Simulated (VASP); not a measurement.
# Molecules on rock-salt CaO(001)

Do small molecules bind whole or split on this face, and how strongly? Model: rock-salt CaO(001), 2 x 2, four layers.

Program: VASP 6.6.1. Level of theory: PBE with D3(BJ); plane waves and PAW (Ca_sv, O), in the first sound run; inputs show where later runs differ. Results are calculated unless marked as measured.

## (1) Starting point

The cell holds 32 atoms: 16 Ca and 16 O. Cell: a = 6.817 Å, b = 6.817 Å, c = 21.230 Å, α = 90.0°, β = 90.0°, γ = 90.0°. It derives from CaO. Vacuum lies along c.

## (2) Relax the state, PBE

State “clean”: the free atoms relax, with the lowest layers held.

Level: PBE with D3(BJ); plane waves and PAW (Ca_sv, O).

The input, INCAR:

```
SYSTEM = CaO
PREC = Normal
ENCUT = 400
EDIFF = 1E-05
NELM = 120
ISMEAR = 0
SIGMA = 0.05
LREAL = Auto
ALGO = Fast
GGA = PE
IVDW = 12
NBANDS = 152
LASPH = .TRUE.
LORBIT = 11
LWAVE = .FALSE.
LCHARG = .FALSE.
NCORE = 4
IBRION = 2
NSW = 90
ISIF = 2
EDIFFG = -0.04
POTIM = 0.4
MAXMIX = 40
IDIPOL = 3
LDIPOL = .TRUE.
DIPOL = 0.5 0.5 0.5
ISYM = 0
```

The input, POSCAR:

```
CaO
1.0
    6.8165093700      0.0000000000      0.0000000000
    0.0000000000      6.8165093700      0.0000000000
    0.0000000000      0.0000000000     21.2300000000
Ca O
16 16
Selective dynamics
Direct
    0.0000000000      0.0000000000      0.3297220910  F F F
    0.0000000000      0.0000000000      0.5567593030  T T T
    0.0000000000      0.5000000000      0.3297220910  F F F
    0.0000000000      0.5000000000      0.5567593030  T T T
    0.5000000000      0.0000000000      0.3297220910  F F F
    0.5000000000      0.0000000000      0.5567593030  T T T
    0.5000000000      0.5000000000      0.3297220910  F F F
    0.5000000000      0.5000000000      0.5567593030  T T T
    0.2500000000      0.2500000000      0.4432406970  F F F
    0.2500000000      0.2500000000      0.6702779090  T T T
    0.2500000000      0.7500000000      0.4432406970  F F F
    0.2500000000      0.7500000000      0.6702779090  T T T
    0.7500000000      0.2500000000      0.4432406970  F F F
    0.7500000000      0.2500000000      0.6702779090  T T T
    0.7500000000      0.7500000000      0.4432406970  F F F
    0.7500000000      0.7500000000      0.6702779090  T T T
    0.2500000000      0.2500000000      0.3297220910  F F F
    0.2500000000      0.2500000000      0.5567593030  T T T
    0.2500000000      0.7500000000      0.3297220910  F F F
    0.2500000000      0.7500000000      0.5567593030  T T T
    0.7500000000      0.2500000000      0.3297220910  F F F
    0.7500000000      0.2500000000      0.5567593030  T T T
    0.7500000000      0.7500000000      0.3297220910  F F F
    0.7500000000      0.7500000000      0.5567593030  T T T
    0.0000000000      0.0000000000      0.4432406970  F F F
    0.0000000000      0.0000000000      0.6702779090  T T T
    0.0000000000      0.5000000000      0.4432406970  F F F
    0.0000000000      0.5000000000      0.6702779090  T T T
    0.5000000000      0.0000000000      0.4432406970  F F F
    0.5000000000      0.0000000000      0.6702779090  T T T
    0.5000000000      0.5000000000      0.4432406970  F F F
    0.5000000000      0.5000000000      0.6702779090  T T T
```

The input, KPOINTS:

```
Automatic mesh
0
Monkhorst-Pack
2 2 1
0 0 0
```

PAW data sets: Ca_sv and O (PBE family, release 64).

Started as:

```sh
$ mpirun -np 4 vasp_std
```

The program printed:

```text
[banner, memory and clock lines left out]
running    4 mpi-ranks, on    1 nodes
[...]
LDA part: xc-table for (Slater+PW92), standard interpolation
 POSCAR, INCAR and KPOINTS ok, starting setup
[...]
entering main loop
       N       E                     dE             d eps       ncg     rms          rms(c)
DAV:   1     0.269728993869E+04    0.26973E+04   -0.11566E+05   712   0.128E+03
DAV:   2     0.610077727767E+02   -0.26363E+04   -0.25803E+04   760   0.429E+02
DAV:   3    -0.216477525391E+03   -0.27749E+03   -0.27592E+03   800   0.125E+02
DAV:   4    -0.234562012791E+03   -0.18084E+02   -0.18041E+02   936   0.327E+01
[...]
RMM:  18    -0.201553127488E+03   -0.40856E-02   -0.50725E-03  1027   0.124E-01    0.266E-02
RMM:  19    -0.201554650457E+03   -0.15230E-02   -0.27588E-03  1012   0.865E-02    0.418E-02
RMM:  20    -0.201555640075E+03   -0.98962E-03   -0.14795E-03  1016   0.743E-02    0.177E-02
WARNING in EDDRMM: call to ZHEGV failed, returncode =   8  4     89
[...]
WARNING in EDDRMM: call to ZHEGV failed, returncode =   6  3     77
[...]
WARNING in EDDRMM: call to ZHEGV failed, returncode =   6  3     58
   3 F= -.20813687E+03 E0= -.20813687E+03  d E =-.282842E-01
   4 F= -.20813713E+03 E0= -.20813713E+03  d E =-.285457E-01
   5 F= -.20813912E+03 E0= -.20813912E+03  d E =-.199015E-02
[...]
WARNING in EDDRMM: call to ZHEGV failed, returncode =   8  4     68
   6 F= -.20814103E+03 E0= -.20814103E+03  d E =-.389924E-02
   7 F= -.20814226E+03 E0= -.20814226E+03  d E =-.123134E-02
[...]
WARNING in EDDRMM: call to ZHEGV failed, returncode =   6  3     71
   8 F= -.20814528E+03 E0= -.20814528E+03  d E =-.424887E-02
[...]
WARNING in EDDRMM: call to ZHEGV failed, returncode =   8  4     52
WARNING in EDDRMM: call to ZHEGV failed, returncode =   8  4     52
   9 F= -.20814804E+03 E0= -.20814804E+03  d E =-.701022E-02
[...]
WARNING in EDDRMM: call to ZHEGV failed, returncode =   6  3     97
  10 F= -.20814857E+03 E0= -.20814857E+03  d E =-.528568E-03
 trial-energy change:   -0.000529  1 .order   -0.001035   -0.001998   -0.000072
 step:   1.7528(harm=  1.7528)  dis= 0.00287  next Energy=  -208.149079 (dE=-0.104E-02)
 reached required accuracy - stopping structural energy minimisation
```

The job ended after 3.2 min (4 MPI ranks of Intel Xeon 6975P-C (Granite Rapids), shared host; peak memory 0.97 GiB; 13 min of CPU time).

The logs omit lines about the potential files and the build; timing stands in the text.

From OUTCAR (step 2):

```text
 Edisp (eV)   -6.59058

 Edisp (eV)   -6.59024

  Total     -24.14820   -24.14722   -12.12018     0.00063    -0.00030     0.00008
  in kB     -39.22124   -39.21965   -19.68546     0.00102    -0.00048     0.00013
  external pressure =      -32.71 kB  Pullay stress =        0.00 kB

 POSITION                                       TOTAL-FORCE (eV/Angst)
 -----------------------------------------------------------------------------------
      0.00000      0.00000      7.00000        -0.000006     -0.000030      0.095544
      0.00000      6.81649     11.80478         0.000116      0.000118     -0.010397
      0.00000      3.40825      7.00000        -0.000008      0.000008      0.095601
      6.81651      3.40826     11.80477         0.000049     -0.000058     -0.010694
      3.40825      0.00000      7.00000         0.000021     -0.000019      0.095567
      3.40826      0.00000     11.80477        -0.000120     -0.000009     -0.010479
      3.40825      3.40825      7.00000        -0.000012      0.000002      0.095511
      3.40824      3.40826     11.80478         0.000007      0.000052     -0.010232
      1.70413      1.70413      9.41000        -0.000052      0.000059     -0.088046
      1.70413      1.70415     14.17069         0.000190     -0.000117      0.004137
      1.70413      5.11238      9.41000        -0.000080     -0.000073     -0.087852
      1.70412      5.11240     14.17073         0.000109      0.000062      0.002790
      5.11238      1.70413      9.41000         0.000073      0.000082     -0.087865
      5.11240      1.70413     14.17069        -0.000441     -0.000037      0.002964
[...]
-----------------------------------------------------------------------------------
    total drift:                               -0.000051      0.000152     -0.089960

  FREE ENERGIE OF THE ION-ELECTRON SYSTEM (eV)
  ---------------------------------------------------
  free  energy   TOTEN  =      -208.1485710819 eV

  energy  without entropy=     -208.1485710819  energy(sigma->0) =     -208.14857108

 reached required accuracy - stopping structural energy minimisation

[... 3 further parts left out ...]
[key lines of the parts left out:]
E-fermi :  -0.9357
```

Numbers from this step:

| Quantity | Value |
| --- | --- |
| energy(sigma→0) of the program | -208.1486 eV |
| ionic steps | 10 |

## (3) Potential of the state, PBE

State “clean”: a tighter run that also writes the potential.

This step took 2 runs, the first refused by the program; the last is shown.

Level: PBE with D3(BJ); plane waves and PAW (Ca_sv, O).

The input, INCAR:

```
SYSTEM = CaO
PREC = Normal
ENCUT = 400
EDIFF = 1E-06
NELM = 120
ISMEAR = 0
SIGMA = 0.05
LREAL = Auto
ALGO = Fast
GGA = PE
IVDW = 12
NBANDS = 152
LASPH = .TRUE.
LORBIT = 11
LWAVE = .FALSE.
LCHARG = .TRUE.
NCORE = 4
IDIPOL = 3
LDIPOL = .TRUE.
DIPOL = 0.5 0.5 0.499
LVHAR = .TRUE.
LVACPOTAV = .TRUE.
NEDOS = 1500
SYMPREC = 1E-04
```

The input, POSCAR:

```
CaO
1.0
    6.8165093700      0.0000000000      0.0000000000
    0.0000000000      6.8165093700      0.0000000000
    0.0000000000      0.0000000000     21.2300000000
Ca O
16 16
Selective dynamics
Direct
    0.0000000000      0.0000000000      0.3297220910  F F F
    0.0000006923      0.9999972953      0.5560422774  T T T
    0.0000000000      0.5000000000      0.3297220910  F F F
    0.9999998617      0.5000006582      0.5560421561  T T T
    0.5000000000      0.0000000000      0.3297220910  F F F
    0.5000009029      0.0000001992      0.5560418832  T T T
    0.5000000000      0.5000000000      0.3297220910  F F F
    0.4999984459      0.5000005101      0.5560424628  T T T
    0.2500000000      0.2500000000      0.4432406970  F F F
    0.2500003273      0.2500028738      0.6674841216  T T T
    0.2500000000      0.7500000000      0.4432406970  F F F
    0.2499996395      0.7500029640      0.6674860296  T T T
    0.7500000000      0.2500000000      0.4432406970  F F F
    0.7500024986      0.2499999630      0.6674840841  T T T
    0.7500000000      0.7500000000      0.4432406970  F F F
    0.7499972722      0.7500008700      0.6674851054  T T T
    0.2500000000      0.2500000000      0.3297220910  F F F
    0.2499983481      0.2499999746      0.5563984392  T T T
    0.2500000000      0.7500000000      0.3297220910  F F F
    0.2499998072      0.7500051917      0.5563986358  T T T
    0.7500000000      0.2500000000      0.3297220910  F F F
    0.7500003307      0.2499995284      0.5563982421  T T T
    0.7500000000      0.7500000000      0.3297220910  F F F
    0.7499997868      0.7499998683      0.5563969977  T T T
    0.0000000000      0.0000000000      0.4432406970  F F F
    0.9999982857      0.9999983103      0.6666831876  T T T
    0.0000000000      0.5000000000      0.4432406970  F F F
    0.0000026218      0.4999991856      0.6666815911  T T T
    0.5000000000      0.0000000000      0.4432406970  F F F
    0.5000027832      0.9999986135      0.6666814073  T T T
    0.5000000000      0.5000000000      0.4432406970  F F F
    0.4999991249      0.5000032422      0.6666838156  T T T
```

KPOINTS is that of step 2.

Started as:

```sh
$ mpirun -np 4 vasp_std
```

The program printed:

```text
[banner, memory and clock lines left out]
running    4 mpi-ranks, on    1 nodes
[...]
LDA part: xc-table for (Slater+PW92), standard interpolation
 POSCAR, INCAR and KPOINTS ok, starting setup
[...]
WARNING: random wavefunctions but no delay for mixing, default for NELMDL
 entering main loop
       N       E                     dE             d eps       ncg     rms          rms(c)
DAV:   1     0.266825462795E+04    0.26683E+04   -0.11685E+05   360   0.129E+03
DAV:   2     0.516527099694E+02   -0.26166E+04   -0.25539E+04   384   0.428E+02
DAV:   3    -0.216627803619E+03   -0.26828E+03   -0.26677E+03   392   0.123E+02
DAV:   4    -0.234842154407E+03   -0.18214E+02   -0.18170E+02   480   0.328E+01
[...]
RMM:  20    -0.201557094132E+03   -0.84607E-03   -0.16639E-03   580   0.747E-02    0.184E-02
RMM:  21    -0.201557510671E+03   -0.41654E-03   -0.82761E-04   566   0.535E-02    0.140E-02
RMM:  22    -0.201557816676E+03   -0.30601E-03   -0.52156E-04   566   0.408E-02    0.705E-03
WARNING in EDDRMM: call to ZHEGV failed, returncode =   8  4     62
RMM:  23    -0.201557894332E+03   -0.77656E-04   -0.29856E-04   536   0.312E-02    0.854E-03
RMM:  24    -0.201557908968E+03   -0.14635E-04   -0.15741E-04   542   0.239E-02    0.184E-03
WARNING in EDDRMM: call to ZHEGV failed, returncode =   8  4     52
WARNING in EDDRMM: call to ZHEGV failed, returncode =   8  4     72
RMM:  25    -0.201557920874E+03   -0.11906E-04   -0.10895E-04   508   0.179E-02    0.333E-03
WARNING in EDDRMM: call to ZHEGV failed, returncode =   6  3     18
WARNING in EDDRMM: call to ZHEGV failed, returncode =   6  3     49
WARNING in EDDRMM: call to ZHEGV failed, returncode =   6  3     79
WARNING in EDDRMM: call to ZHEGV failed, returncode =   8  4     80
RMM:  26    -0.201557927978E+03   -0.71037E-05   -0.53223E-05   497   0.133E-02    0.276E-03
WARNING in EDDRMM: call to ZHEGV failed, returncode =   8  4     46
 num prob  num prob  num prob RMM:  27    -0.201557931505E+03   -0.35274E-05   -0.34774E-05   427   0.996E-03    0.422E-03
 num prob RMM:  28    -0.201557933921E+03   -0.24164E-05   -0.19671E-05   414   0.784E-03    0.525E-03
WARNING in EDDRMM: call to ZHEGV failed, returncode =   8  4     17
WARNING in EDDRMM: call to ZHEGV failed, returncode =   8  4     31
WARNING in EDDRMM: call to ZHEGV failed, returncode =   8  4     36
 num prob  num prob RMM:  29    -0.201557934926E+03   -0.10046E-05   -0.11034E-05   347   0.606E-03    0.579E-03
 num prob  num prob RMM:  30    -0.201557935496E+03   -0.57040E-06   -0.69608E-06   342   0.505E-03
|                                                                             |
|           W    W    AA    RRRRR   N    N  II  N    N   GGGG   !!!           |
|           W    W   A  A   R    R  NN   N  II  NN   N  G    G  !!!           |
|           W    W  A    A  R    R  N N  N  II  N N  N  G       !!!           |
|           W WW W  AAAAAA  RRRRR   N  N N  II  N  N N  G  GGG   !            |
|           WW  WW  A    A  R   R   N   NN  II  N   NN  G    G                |
|           W    W  A    A  R    R  N    N  II  N    N   GGGG   !!!           |
|                                                                             |
|     Did not find any points to average over, which means that no vacuum     |
|     field-free region was found. Please increase the size of  your cell     |
|     in the dimension of the dipole correction to obtain accurate            |
|     workfunction values.                                                    |
|                                                                             |

   1 F= -.20814817E+03 E0= -.20814817E+03  d E =-.117721E-12
```

The job ended after 36 s (4 MPI ranks; peak memory 0.88 GiB).

From OUTCAR (step 3):

```text
  LATTYP: Found a simple tetragonal cell.
 ALAT       =     6.8165093700
 C/A-ratio  =     3.1144972958

 Subroutine GETGRP returns: Found  8 space group operations
 (whereof  8 operations were pure point group operations)

The static configuration has the point symmetry C_4v.

 Found      1 irreducible k-points:

   k-points           NKPTS =      1   k-points in BZ     NKDIM =      1   number of bands    NBANDS=    152

   dimension x,y,z NGX =    36 NGY =   36 NGZ =  108
   dimension x,y,z NGXF=    72 NGYF=   72 NGZF=  216

   ENCUT  =  400.0 eV  29.40 Ry    5.42 a.u.  11.12 11.12 34.62*2*pi/ulx,y,z

   NELECT =     256.0000    total number of electrons

 dipolmoment           0.000000      0.000000     -0.020239 electrons x Angstroem

 E-fermi :  -1.0380

 k-point     1 :       0.2500    0.2500    0.0000
  band No.  band energies     occupation
    ...
    124      -1.6299      2.00000
    125      -1.5518      2.00000
    126      -1.5262      2.00000
    127      -1.3810      2.00000
    128      -1.2939      2.00000
    129       2.1811      0.00000
    130       2.3446      0.00000
    131       3.0784      0.00000
    132       3.3590      0.00000
    133       3.4982      0.00000
    ...

 Edisp (eV)   -6.59024

  Total     -24.21073   -24.21073   -12.23977     0.00000     0.00000    -0.00000
  in kB     -39.32279   -39.32279   -19.87969     0.00000     0.00000    -0.00000
  external pressure =      -32.84 kB  Pullay stress =        0.00 kB

 POSITION                                       TOTAL-FORCE (eV/Angst)
 -----------------------------------------------------------------------------------
      0.00000      0.00000      7.00000        -0.000000      0.000000      0.090328
      0.00000      6.81649     11.80478        -0.000000      0.000000     -0.033313
      0.00000      3.40825      7.00000        -0.000000      0.000000      0.090328
      6.81651      3.40826     11.80477        -0.000000     -0.000000     -0.033313
      3.40825      0.00000      7.00000        -0.000000      0.000000      0.090328
      3.40826      0.00000     11.80477         0.000000     -0.000000     -0.033313
      3.40825      3.40825      7.00000        -0.000000      0.000000      0.090328
      3.40824      3.40826     11.80478         0.000000     -0.000000     -0.033313
      1.70413      1.70413      9.41000        -0.000000      0.000000     -0.103445
      1.70413      1.70415     14.17069        -0.000000     -0.000000     -0.014990
      1.70413      5.11238      9.41000        -0.000000      0.000000     -0.103445
      1.70412      5.11240     14.17073        -0.000000      0.000000     -0.014990
      5.11238      1.70413      9.41000        -0.000000      0.000000     -0.103445
      5.11240      1.70413     14.17069        -0.000000     -0.000000     -0.014990
      5.11238      5.11238      9.41000        -0.000000      0.000000     -0.103445
      5.11236      5.11239     14.17071         0.000000     -0.000000     -0.014990
      1.70413      1.70413      7.00000        -0.000000      0.000000      0.213661
      1.70412      1.70413     11.81234         0.000000      0.000000      0.029710
      1.70413      5.11238      7.00000        -0.000000      0.000000      0.213661
      1.70413      5.11242     11.81234         0.000000     -0.000000      0.029710
      5.11238      1.70413      7.00000        -0.000000      0.000000      0.213661
      5.11238      1.70412     11.81233         0.000000      0.000000      0.029710
      5.11238      5.11238      7.00000        -0.000000      0.000000      0.213661
      5.11238      5.11238     11.81231         0.000000     -0.000000      0.029710
      0.00000      0.00000      9.41000        -0.000000      0.000000     -0.205809
      6.81650      6.81650     14.15368         0.000000      0.000000      0.023859
      0.00000      3.40825      9.41000        -0.000000      0.000000     -0.205809
      0.00002      3.40825     14.15365        -0.000000      0.000000      0.023859
      3.40825      0.00000      9.41000        -0.000000      0.000000     -0.205809
      3.40827      6.81650     14.15365         0.000000     -0.000000      0.023859
      3.40825      3.40825      9.41000        -0.000000      0.000000     -0.205809
      3.40825      3.40828     14.15370         0.000000      0.000000      0.023859
 -----------------------------------------------------------------------------------
    total drift:                               -0.006735     -0.057773      0.002978

  FREE ENERGIE OF THE ION-ELECTRON SYSTEM (eV)
  ---------------------------------------------------
  free  energy   TOTEN  =      -208.1481722455 eV

  energy  without entropy=     -208.1481722455  energy(sigma->0) =     -208.14817225

 vacuum level on the upper side and lower side of the slab         2.909         2.987

 total charge
# of ion       s       p       d       tot
------------------------------------------
    1        2.036   5.865   0.276   8.177
    2        2.041   5.882   0.305   8.229
    3        2.036   5.865   0.276   8.177
    4        2.041   5.882   0.305   8.229
    5        2.036   5.865   0.276   8.177
    6        2.041   5.882   0.305   8.229
    7        2.036   5.865   0.276   8.177
    8        2.041   5.882   0.305   8.229
    9        2.040   5.880   0.298   8.218
   10        2.037   5.866   0.283   8.186
   11        2.040   5.880   0.298   8.218
   12        2.037   5.866   0.283   8.186
   13        2.040   5.880   0.298   8.218
   14        2.037   5.866   0.283   8.186
   15        2.040   5.880   0.298   8.218
   16        2.037   5.866   0.283   8.186
   17        1.576   3.428   0.000   5.004
   18        1.576   3.466   0.000   5.041
   19        1.576   3.428   0.000   5.004
   20        1.576   3.466   0.000   5.041
   21        1.576   3.428   0.000   5.004
   22        1.576   3.466   0.000   5.041
   23        1.576   3.428   0.000   5.004
   24        1.576   3.466   0.000   5.041
   25        1.575   3.462   0.000   5.037
   26        1.576   3.433   0.000   5.010
   27        1.575   3.462   0.000   5.037
   28        1.576   3.433   0.000   5.010
   29        1.575   3.462   0.000   5.037
   30        1.576   3.433   0.000   5.010
   31        1.575   3.462   0.000   5.037
   32        1.576   3.433   0.000   5.010
--------------------------------------------------
tot         57.828 149.128   4.652 211.607

[... 1 part as in an earlier step ...]

[... 3 further parts left out ...]
```

Read from the output:

| Quantity | Value |
| --- | --- |
| energy(sigma→0) of the program | -208.1482 eV |

(Part 1 of 3 ends here.)

[Lines on the potential files, build, host, timing and source positions are cut from VASP's logs without a mark.]

[Logs are printed without paths, hosts, clocks, repeated set-up lines and the standing remarks that a program may print on its own settings, such as how far it seeks lower states.]

[Hosts, paths, dates, database ids (printed as entryN), source tags and the programs' standing remarks are cut or masked in the printed files.]

[In band tables of VASP the shares of atoms and orbitals are scaled to a sum of 1 inside the atoms' spheres.]
